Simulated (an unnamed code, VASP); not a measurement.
# LaBi: VASP beside the unnamed code, part 2 of 2

Wanted: the spread between two codes on one cell, functional and k mesh. The cell is generated by rule, not measured, and may not be a known phase. The cell is taken from a series of runs on this material, whose earlier steps may have relaxed, scaled, displaced or heated it; both programs get it as it stands.

VASP 6.6.1 and the unnamed code.

So far: The structure; VASP: zone-centre phonons, PBEsol.

The structure was built from a prototype and need not be the compound's stable phase.

## (3) the unnamed code: zone-centre phonons, PBEsol

Level of this step: the unnamed code beside VASP: Kohn-Sham DFT, plane waves, PBEsol (unnamed code).

The unnamed code runs on its default PAW (the set named soft_2) files.

The same cell, functional, mesh and smearing now go to the unnamed code, which takes its cutoff from its data sets.

input.yaml reads:

```yaml
crystal:
  lattice:
    - [3.9810793579, 0.0, 0.0]
    - [0.0, 3.9810793579, 0.0]
    - [0.0, 0.0, 3.9810793579]
  atoms:
    - { symbol: La, position: [0.0, 0.0, 0.0] }
    - { symbol: Bi, position: [0.5, 0.5, 0.5] }
kpoints:
  mp_grid: { grid: [12, 12, 12] }
hamiltonian:
  xc: pbesol
scf:
  occupations: { method: methfessel_paxton, width: 0.15 }
output:
  eigenvalues: true
phonons:
  method: dfpt
```

Run with:

```console
dft run input.yaml --threads 4 --pin off --max-ram 7168MiB --backend cpu --events-out ev --progress --plain --runs-dir out
```

Numbers of over 12 decimals in the logs are rounded to 6 here.

Log:

```text
Engine: dft, aarch64-unknown-linux-gnu
Pseudopotentials: kind: paw
Pseudopotential: La, paw, valence charge 11, recommended cutoff 420 eV (normal), La.paw
Pseudopotential: Bi, paw, valence charge 15, recommended cutoff 420 eV (normal), Bi.paw
Functional definition: PBEsol
  exchange = pbesol_x
  correlation = pbesol_c
Crystal: 2 atoms, lattice volume = 63.096 Å³
Basis set: ecut = 420 eV, 1237 PW (Γ), exchange–correlation on 54×54×54 points (8 copies of the dense FFT grid, shifted against one another)
Bands: 17, of which v1, the nominal top of the filled ones, is band 13 counted from 1 (12 counted from 0)
Symmetry: 48 space group operations
k-points: 196 of 1728 (irreducible under 8 space group operations, time reversal used)
Non-local potential: La, projectors of the file, l = 0: 3, l = 1: 2, l = 2: 2, l = 3: 3
Non-local potential: Bi, projectors of the file, l = 0: 2, l = 1: 2, l = 2: 2, l = 3: 2
PAW form: soft (Blöchl's): semilocal exchange-correlation on the pseudo side does not see the compensation charge
PAW frozen core: La, regenerated for the run's functional, and the local potential with it (the file was generated under x = pbe(κ = 0.804, μ = 0.219515), c = pbe(β = 0.066725))
PAW frozen core: Bi, regenerated for the run's functional, and the local potential with it (the file was generated under x = pbe(κ = 0.804, μ = 0.219515), c = pbe(β = 0.066725))
PAW one-centre angular grid: La, 590 points (default); XC on 64 Gauss nodes
PAW one-centre angular grid: Bi, 590 points (default); XC on 64 Gauss nodes
Initial density: superposition of atomic densities (neutral atoms: chi_scale 0, normalization atom), corrected by the library's trained network
Initial wavefunctions: pseudopotential atomic-orbital guess
Functional: x = pbesol(κ = 0.804, μ = 0.123457), c = pbesol(β = 0.046)
SCF iter   1: F=—  HF=-18405.011358 eV  |F-HF|=—  |Δ(HF+E_count)|=         —  Δρ=7.38e-3  dr2=6.63e-2  ethr=1.77e-3  ⟨swp⟩=4.1  Hψ=13839  notcnv=0
preconditioner: auto → Kerker (q_TF=auto, 2.354 Å⁻¹)  [metal: Δε(μ)=0.012 eV  Ē_g=16.039 eV  σ=0.150 eV  W_gap=0.07  n_scr=18 (ndim 8)  ℏωp=22.9 eV  f_vac=0.000  D(μ)=1.92/eV (n_scr^D=18)]
SCF iter   2: F=—  HF=-18405.001699 eV  |F-HF|=—  |Δ(HF+E_count)|=   9.66e-3  S|Δr|=    0.00e0  Δρ=4.24e-3  dr2=2.02e-2  ethr=2.55e-4  ⟨swp⟩=1.0  Hψ=4901  notcnv=0
SCF iter   3: F=—  HF=-18404.998040 eV  |F-HF|=—  |Δ(HF+E_count)|=   3.66e-3  S|Δr|=    0.00e0  Δρ=7.68e-4  dr2=4.03e-4  ethr=7.77e-5  ⟨swp⟩=2.0  Hψ=4954  notcnv=0
SCF iter   4: F=—  HF=-18404.998024 eV  |F-HF|=—  |Δ(HF+E_count)|=   1.55e-5  S|Δr|=    0.00e0  Δρ=2.35e-4  dr2=3.22e-5  ethr=1.55e-6  ⟨swp⟩=2.0  Hψ=5786  notcnv=0
SCF iter   5: F=—  HF=-18404.998031 eV  |F-HF|=—  |Δ(HF+E_count)|=   6.51e-6  S|Δr|=    0.00e0  Δρ=4.37e-5  dr2=1.16e-6  ethr=1.24e-7  ⟨swp⟩=2.0  Hψ=3729  notcnv=0
SCF iter   6: F=—  HF=-18404.998026 eV  |F-HF|=—  |Δ(HF+E_count)|=   4.58e-6  S|Δr|=    0.00e0  Δρ=7.39e-6  dr2=2.57e-8  ethr=4.47e-9  ⟨swp⟩=2.5  Hψ=5909  notcnv=0
SCF iter   7: F=—  HF=-18404.998026 eV  |F-HF|=—  |Δ(HF+E_count)|=   5.07e-9  S|Δr|=    0.00e0  Δρ=1.58e-6  dr2=1.05e-9  ethr=9.89e-11  ⟨swp⟩=2.1  Hψ=5551  notcnv=0
SCF iter   8: F=—  HF=-18404.998026 eV  |F-HF|=—  |Δ(HF+E_count)|=  1.09e-11  S|Δr|=    0.00e0  Δρ=3.75e-7  dr2=5.00e-11  ethr=4.04e-12  ⟨swp⟩=2.2  Hψ=5750  notcnv=0
SCF iter   9: F=-18404.998026 eV  HF=-18404.998026 eV  |F-HF|=3.64e-12  |Δ(HF+E_count)|=  2.18e-11  S|Δr|=    0.00e0  Δρ=6.94e-8  dr2=2.48e-12  ethr=1.00e-12  ⟨swp⟩=6.6  Hψ=17824  notcnv=0
SCF 1 converged in 9 iterations: F = -18404.998026 eV  dr2 = 2.48e-12
  greatest PAW one-centre occupation: 0.987 electrons in one spin orbital (limit 2), on the Bi atom at site 1 (counted from 0), in its partial waves of l = 2
DFPT response loops at Γ: preconditioner auto → Kerker (q_TF=auto, 2.354 Å⁻¹) (partly filled bands, converged f_vac=0.000); β = 1.00, the filter's whole step (`scf.mixing.beta` (0.50) is not read by the response loops under this deck's `scf.mixing.preconditioner`; to damp them name `kerker` or `kerker_dos`, under which they read `scf.mixing.beta`, and type it under 1.00, their step now; both keys bind the ground state too); Broyden in place of MSR1
SCF converged after 9 iterations
Stability not checked: this state was not tested for a lower state beside it, because cold or Methfessel-Paxton smearing, or corrected tetrahedra, fill the levels in a way that the test cannot read (fill_not_monotonic; see scf.lower_state_search)
Free energy (F): -18404.998026 eV
Harris-Foulkes:  -18404.998026 eV  (|F-HF|=3.64e-12)
Internal energy: -18404.998155 eV  (E = F + TS)
E sigma→0 (E₀):  -18404.998058 eV
Entropy (-TS):   0.000128 eV (0.064 meV/atom)
Fermi energy:    12.199383 eV
--- Per-component energies (eV) ---
  E_band       = -98.264932
  E_kinetic    = 497.069757
  E_local      = -1748.013287  (includes V_loc(G=0)·N_el)
  E_nonlocal   = 657.957438
  E_hartree    = 570.008206
  E_xc         = -288.498804
  E_vxc        = -291.499336  (∫ρ·V_xc dr)
  E_paw        = -15839.754759  (= ΣΔE_a)
  E_vpaw       = -353.795436  (= ΣTr[D̂ρ^β])
  E_aug_tail   = -0.000461  (compensation charges beyond the density's cutoff)
  E_ewald      = -2254.025507
  E_core_change = 0.259262  (= ΣΔE_core)
  E_smearing   = 0.000128  (= −TS)
  E_closure    = -0.000000  (closes the sum)
  Σ components = -18404.998026   (vs F -18404.998026, Δ=0.00e0)
--- Band table (eV; the first three rows and the last of 196) ---
  k-point 0: bands = [... 9 lower, 1.0295, 11.5210, 11.5210, 12.5519, 12.5519, 12.5519, 13.9092, 13.9092]
  k-point 1: bands = [... 9 lower, 1.1017, 11.2816, 11.5506, 12.4750, 12.4783, 12.4783, 13.8957, 13.9099]
  k-point 2: bands = [... 9 lower, 1.3016, 10.4998, 11.6356, 12.2752, 12.2752, 12.7088, 13.8552, 13.9139]
  k-point 195: bands = [... 9 lower, 2.8166, 8.5926, 8.5926, 8.5926, 13.9207, 13.9207, 13.9207, 14.1582]
--- Phonons (Γ-DFPT): 2 representative perturbations + reference, on 196 of 1728 k-points (Σ response iterations 6) ---
  k mesh reduced under 8 symmetry operations, with k and −k counted as one. Each operation leaves every solved perturbation unchanged. A smaller set is not used because it would not reduce the number of displacements times k-points to solve
  ASR residual: 4.669e-5 → 0.000e0 eV/Å²; symmetrization residual: 2.103e-5 eV/Å²
  ASR residual per site (eV/Å²): 1.06e-5 4.67e-5
  Γ frequencies (cm⁻¹): 0.00 0.00 0.00 79.62 79.62 79.62
  non-analytic LO–TO correction: not included (Born effective charges unavailable; polar crystals: no LO–TO splitting at Γ)
```

Run time: 17 s. Hardware: 4 threads of Arm Neoverse V2, shared host; peak memory 1 GiB.

In the SCF lines HF is the Harris–Foulkes energy and dr2 the Hartree energy of the density residual, in eV; the loop may stop once dr2 is under the threshold and the program's other checks hold. Hψ counts applications of the Hamiltonian.

## (4) Comparison

Known differences besides the potentials themselves: the cutoff is 420 eV in the unnamed code and 500 eV in VASP; the unnamed code makes its cores anew for this functional, VASP keeps those of its PBE data sets. Total energies have different zeros and are not compared.

Both answers:

```
                  quantity  unnamed  VASP  difference
optical mode 1 to 3 (cm⁻¹)    79.6  79.9     -0.37 %
```

Modes are paired by rising frequency, not by their patterns, so a pair may set unlike modes beside each other; they are those without the splitting of longitudinal modes.

## (5) Summary of results

* r.m.s. difference of the optical zone-centre modes, each program's sorted by frequency (zone-centre phonons, PBEsol): 0.30 cm⁻¹

**Reading.** The r.m.s. difference of the optical zone-centre modes, each program's sorted by frequency is 0.30 cm⁻¹ (zone-centre phonons, PBEsol). Such differences can come from data sets, numerical settings and the points named under the comparisons, not from the functional's error against experiment.

[Lines on the potential files, build, host, timing and source positions are cut from VASP's logs without a mark.]

[Logs are printed without paths, hosts, clocks, repeated set-up lines and the standing remarks that a program may print on its own settings, such as how far it seeks lower states.]

[Hosts, paths, dates, database ids (printed as entryN), source tags and the programs' standing remarks are cut or masked in the printed files.]

[VASP runs that did not converge can be left out without a line of their own.]
